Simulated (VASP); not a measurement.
Output of a VASP run:

### OUTCAR
```
 ion  position               nearest neighbor table
   1  0.006  0.996  0.997-   2 2.53   2 2.55   2 2.56   2 2.57   2 2.57   2 2.59   2 2.60   2 2.61
  LATTYP: Found a simple cubic cell.
 ALAT       =     2.9689000000
 Subroutine PRICEL returns:
 Original cell was already a primitive cell.
 Subroutine GETGRP returns: Found  2 space group operations
The static configuration has the point symmetry C_1 .
 The point group associated with its full space group is S_2 .
The dynamic configuration has the point symmetry C_1 .
The overall configuration has the point symmetry C_1 .
 Subroutine INISYM returns: Found  2 space group operations
 Subroutine IBZKPT returns following result:
 Found    112 irreducible k-points:

 Following reciprocal coordinates:
            Coordinates               Weight
  0.000000  0.000000  0.000000      1.000000
  0.166667  0.000000  0.000000      2.000000
  0.000000  0.166667  0.000000      2.000000
  0.000000  0.000000  0.166667      2.000000
  0.333333  0.000000  0.000000      2.000000
  0.000000  0.333333  0.000000      2.000000
  0.000000  0.000000  0.333333      2.000000
  0.500000  0.000000  0.000000      1.000000
  0.000000  0.500000  0.000000      1.000000
  0.000000  0.000000  0.500000      1.000000
  0.166667  0.166667  0.000000      2.000000
  0.000000  0.166667  0.166667      2.000000
  0.166667  0.000000  0.166667      2.000000
 -0.166667  0.166667  0.000000      2.000000
 -0.166667  0.000000  0.166667      2.000000
  0.000000 -0.166667  0.166667      2.000000
  0.333333  0.166667  0.000000      2.000000
  0.000000  0.333333  0.166667      2.000000
  0.166667  0.000000  0.333333      2.000000
 -0.166667  0.333333  0.000000      2.000000
 -0.333333  0.000000  0.166667      2.000000
  0.000000  0.166667  0.333333      2.000000
  0.000000 -0.333333  0.166667      2.000000
 -0.166667  0.000000  0.333333      2.000000
  0.333333  0.000000  0.166667      2.000000
  0.000000 -0.166667  0.333333      2.000000
  0.333333 -0.166667  0.000000      2.000000
  0.166667  0.333333  0.000000      2.000000
  0.500000  0.166667  0.000000      2.000000
  0.000000  0.500000  0.166667      2.000000
  0.166667  0.000000  0.500000      2.000000
 -0.166667  0.500000  0.000000      2.000000
  0.500000  0.000000  0.166667      2.000000
  0.000000  0.166667  0.500000      2.000000
  0.333333  0.333333  0.000000      2.000000
  0.000000  0.333333  0.333333      2.000000
  0.333333  0.000000  0.333333      2.000000
 -0.333333  0.333333  0.000000      2.000000
 -0.333333  0.000000  0.333333      2.000000
  0.000000 -0.333333  0.333333      2.000000
   k-points           NKPTS =    112   k-points in BZ     NKDIM =    112   number of bands    NBANDS=     19
   number of dos      NEDOS =    301   number of ions     NIONS =      2
   total plane-waves  NPLWV =   5832
   dimension x,y,z NGX =    18 NGY =   18 NGZ =   18
   dimension x,y,z NGXF=    36 NGYF=   36 NGZF=   36
   ions per type =               2
   PREC   = accura    normal or accurate (medium, high low for compatibility)
   ISTART =      0    job   : 0-new  1-cont  2-samecut
   ICHARG =      2    charge: 1-file 2-atom 10-const
   ISPIN  =      2    spin polarized calculation?
   LNONCOLLINEAR =      F non collinear calculations
   LSORBIT =      F    spin-orbit coupling
   INIWAV =      1    electr: 0-lowe 1-rand  2-diag
   ENCUT  =  300.0 eV  22.05 Ry    4.70 a.u.   4.19  4.19  4.19*2*pi/ulx,y,z
   NELM   =    100;   NELMIN=  2; NELMDL= -5     # of ELM steps
   EDIFF  = 0.1E-05   stopping-criterion for ELM
   LREAL  =      F    real-space projection
   NLSPLINE    = F    spline interpolate recip. space projectors
   LMAXMIX     =    4 max onsite mixed and CHGCAR
   VOSKOWN=      0    Vosko Wilk Nusair interpolation
   EDIFFG = 0.1E-04   stopping-criterion for IOM
   NSW    =      0    number of steps for IOM
   NBLOCK =      1;   KBLOCK =      1    inner block; outer block
...
```

### OSZICAR
```
       N       E                     dE             d eps       ncg     rms          rms(c)
DAV:   1     0.173159043759E+03    0.17316E+03   -0.10518E+04  8974   0.106E+03
DAV:   2    -0.138277958781E+02   -0.18699E+03   -0.18259E+03  8693   0.350E+02
DAV:   3    -0.194965880971E+02   -0.56688E+01   -0.55834E+01  8980   0.728E+01
DAV:   4    -0.195872516057E+02   -0.90664E-01   -0.90524E-01 11919   0.789E+00
DAV:   5    -0.195885952070E+02   -0.13436E-02   -0.13425E-02  9629   0.780E-01    0.235E+01
DAV:   6    -0.186569098772E+02    0.93169E+00   -0.16414E+01  8797   0.442E+01    0.531E+00
DAV:   7    -0.187921623016E+02   -0.13525E+00   -0.57426E-01  9097   0.621E+00    0.308E+00
DAV:   8    -0.188012825040E+02   -0.91202E-02   -0.15708E-02 11051   0.136E+00    0.133E+00
DAV:   9    -0.187977688905E+02    0.35136E-02   -0.52958E-03  9448   0.769E-01    0.288E-01
DAV:  10    -0.187982943891E+02   -0.52550E-03   -0.11606E-03  9776   0.372E-01    0.102E-01
DAV:  11    -0.187983478742E+02   -0.53485E-04   -0.65154E-05 11363   0.816E-02    0.391E-02
DAV:  12    -0.187983424001E+02    0.54741E-05   -0.83999E-06  9972   0.228E-02    0.174E-02
DAV:  13    -0.187983382417E+02    0.41585E-05   -0.30700E-06  8554   0.172E-02    0.234E-03
DAV:  14    -0.187983386520E+02   -0.41031E-06   -0.17069E-07  5528   0.440E-03
   1 F= -.18798339E+02 E0= -.18796092E+02  d E =-.449312E-02  mag=    -0.0000
```

OUTCAR:
```
------------------------ aborting loop because EDIFF is reached ----------------------------------------
  FORCE on cell =-STRESS in cart. coord.  units (eV):
  Direction    XX          YY          ZZ          XY          YZ          ZX
  --------------------------------------------------------------------------------------
  Total       -4.2239423     -4.2339110     -4.2392050      0.0074080     -0.0034358      0.0049059
  in kB     -258.6079348   -259.2182647   -259.5423839      0.4535480     -0.2103569      0.3003614
  external PRESSURE =    -259.1228611 kB  Pullay stress =       0.0000000 kB
  volume of cell :       26.17
      direct lattice vectors                 reciprocal lattice vectors
     2.968900000  0.000000000  0.000000000     0.336825087  0.000000000  0.000000000
     0.000000000  2.968900000  0.000000000     0.000000000  0.336825087  0.000000000
     0.000000000  0.000000000  2.968900000     0.000000000  0.000000000  0.336825087
 POSITION                                       TOTAL-FORCE (eV/Angst)
 -----------------------------------------------------------------------------------
      0.01706      2.95708      2.96109        -0.111633      0.075672      0.049471
      1.46739      1.49627      1.49226         0.111633     -0.075672     -0.049471
 -----------------------------------------------------------------------------------
    total drift:                                0.000000      0.000000      0.000000
  FREE ENERGIE OF THE ION-ELECTRON SYSTEM (eV)
  ---------------------------------------------------
  free  energy   TOTEN  =       -18.7983386520 eV

  energy  without entropy=      -18.7938455294  energy(sigma->0) =      -18.79609209

 total charge

# of ion       s       p       d       tot
------------------------------------------
    1        0.397   6.335   4.078  10.809
    2        0.397   6.335   4.078  10.809
--------------------------------------------------
tot          0.794  12.669   8.155  21.618

 magnetization (x)

# of ion       s       p       d       tot
------------------------------------------
    1        0.000  -0.000   0.000   0.000
    2        0.000  -0.000   0.000   0.000
--------------------------------------------------
tot          0.000  -0.000   0.000   0.000
```
(Selected blocks of OUTCAR.)

File POSCAR:
```
Cr
1
    2.9689000000     0.0000000000     0.0000000000
    0.0000000000     2.9689000000     0.0000000000
    0.0000000000     0.0000000000     2.9689000000
Cr
2
Direct
  0.0057460000  -0.0039820000  -0.0026320000
  0.4942540000   0.5039820000   0.5026320000
```

Task: Write an INCAR and KPOINTS that could have produced this output.

Result: One answer among several that fit: the input of the run itself, PBE GGA, plane waves, VASP's PBE PAW potentials (set 64).

KPOINTS:
```
Regular mesh
0
G
 6 6 6
0 0 0
```

INCAR:
```
! general
SYSTEM   =  Cr
PREC     =  Accurate
ENCUT    =  300
LREAL    =  F   ! projection in real space or not
LASPH    =  T

! electronic loop
EDIFF    =  1E-6   ! SCF stop (eV)
NELM     =  100   ! most electronic steps
ALGO     =  Normal
LMAXMIX  =  4

! smearing
ISMEAR   =  0   ! Gaussian
SIGMA    =  0.1   ! width (eV)

! functional
GGA      =  PE

! spin
ISPIN    =  2

! ions
ISIF     =  2   ! forces and stress, cell fixed

! output
LWAVE    =  F
LCHARG   =  F
LORBIT   =  11   ! lm-projected
```

POTCAR, in this order: Cr_pv (PBE.64 set). Program: vasp_std. The INCAR's line for the spin-polarised start is left out here.

At this cut-off the stress carries a Pulay error, which pulls relaxed volumes low. The run has a spin-polarised start. The moments fell to zero, so the energy, forces and stress are those of non-magnetic Cr. Chromium's ground state is antiferromagnetic. Other spin orders were not tried in this run.

The structure comes from a computed database's Cr entry; how it stands against other phases isn't given here. The cell was not relaxed at this level, atoms are displaced from their ideal sites. The k-mesh is coarse (spacing up to 0.35 per Å, 2π included), so the numbers may not be converged in it.
